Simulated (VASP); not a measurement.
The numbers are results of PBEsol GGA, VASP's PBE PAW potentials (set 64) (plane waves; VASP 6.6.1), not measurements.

VASP ran on this input.

### POSCAR
```
KI
1
    0.0000000000     3.2496865215     3.2496865215
    3.2496865215     0.0000000000     3.2496865215
    3.2496865215     3.2496865215    -0.0000000000
K I
1 1
Direct
  0.0000000000   0.0000000000   0.0000000000
  0.5000000000   0.5000000000   0.5000000000
```

**INCAR**
```
! general
SYSTEM   =  KI
PREC     =  Accurate
ENCUT    =  500
LREAL    =  F
LASPH    =  T

! electronic loop
EDIFF    =  1E-6
NELM     =  100
ALGO     =  Normal
LMAXMIX  =  4

! smearing
ISMEAR   =  0
SIGMA    =  0.05

! functional
GGA      =  PS

! ions
IBRION   =  2
NSW      =  40
ISIF     =  3
EDIFFG   =  -0.02
PSTRESS  =  50

! output
LWAVE    =  F
LCHARG   =  F
```

File KPOINTS:
```
Automatic mesh
0
Gamma
  7 7 7
```

POTCAR, in this order: K_sv I (PBE.64 set). Program: vasp_std.

Output

**OSZICAR**
```
       N       E                     dE             d eps       ncg     rms          rms(c)
DAV:   1     0.927214387820E+02    0.92721E+02   -0.67272E+03   480   0.113E+03
DAV:   2    -0.911902839655E-01   -0.92813E+02   -0.87033E+02   592   0.257E+02
DAV:   3    -0.538844487841E+01   -0.52973E+01   -0.52605E+01   616   0.555E+01
DAV:   4    -0.566320197657E+01   -0.27476E+00   -0.27452E+00   864   0.115E+01
DAV:   5    -0.566471535251E+01   -0.15134E-02   -0.15133E-02   616   0.911E-01    0.526E+00
DAV:   6    -0.560233399628E+01    0.62381E-01   -0.84775E-02   588   0.231E+00    0.360E+00
DAV:   7    -0.559813989095E+01    0.41941E-02   -0.11959E-01   592   0.250E+00    0.790E-01
DAV:   8    -0.559835444226E+01   -0.21455E-03   -0.18597E-02   576   0.121E+00    0.171E-01
DAV:   9    -0.559841497495E+01   -0.60533E-04   -0.68683E-04   616   0.206E-01    0.752E-02
DAV:  10    -0.559853601050E+01   -0.12104E-03   -0.18074E-04   564   0.913E-02    0.680E-02
DAV:  11    -0.559853803127E+01   -0.20208E-05   -0.30657E-05   608   0.436E-02    0.116E-02
DAV:  12    -0.559853735704E+01    0.67423E-06   -0.32064E-06   588   0.225E-02
   1 F= -.34565652E+01 E0= -.34565652E+01  d E =-.345657E+01
```

File OUTCAR:
```
------------------------ aborting loop because EDIFF is reached ----------------------------------------
  FORCE on cell =-STRESS in cart. coord.  units (eV):
  Direction    XX          YY          ZZ          XY          YZ          ZX
  --------------------------------------------------------------------------------------
  Total        2.1106399      2.1106399      2.1106399      0.0000000     -0.0000000     -0.0000000
  in kB       49.2686120     49.2686120     49.2686120      0.0000000     -0.0000000     -0.0000000
  external PRESSURE =      -0.7313880 kB  Pullay stress =      50.0000000 kB
  volume of cell :       68.64
      direct lattice vectors                 reciprocal lattice vectors
     0.000000000  3.249686522  3.249686522    -0.153860994  0.153860994  0.153860994
     3.249686522  0.000000000  3.249686522     0.153860994 -0.153860994  0.153860994
     3.249686522  3.249686522  0.000000000     0.153860994  0.153860994 -0.153860994
  FREE ENERGIE OF THE ION-ELECTRON SYSTEM (eV)
  ---------------------------------------------------
  free  energy   TOTEN  =        -5.5985373570 eV

  energy  without entropy=       -5.5985373570  energy(sigma->0) =       -5.59853736
  enthalpy is  TOTEN    =        -3.4565651817 eV   P V=        2.1419721753

 reached required accuracy - stopping structural energy minimisation
```
(Selected blocks of OUTCAR.)

The compound is KI in the rock salt structure. It was relaxed first under an external pressure of 5 GPa. At this pressure real KI takes the CsCl structure, so the rock salt cell here is a metastable phase, kept by the starting structure and its symmetry.
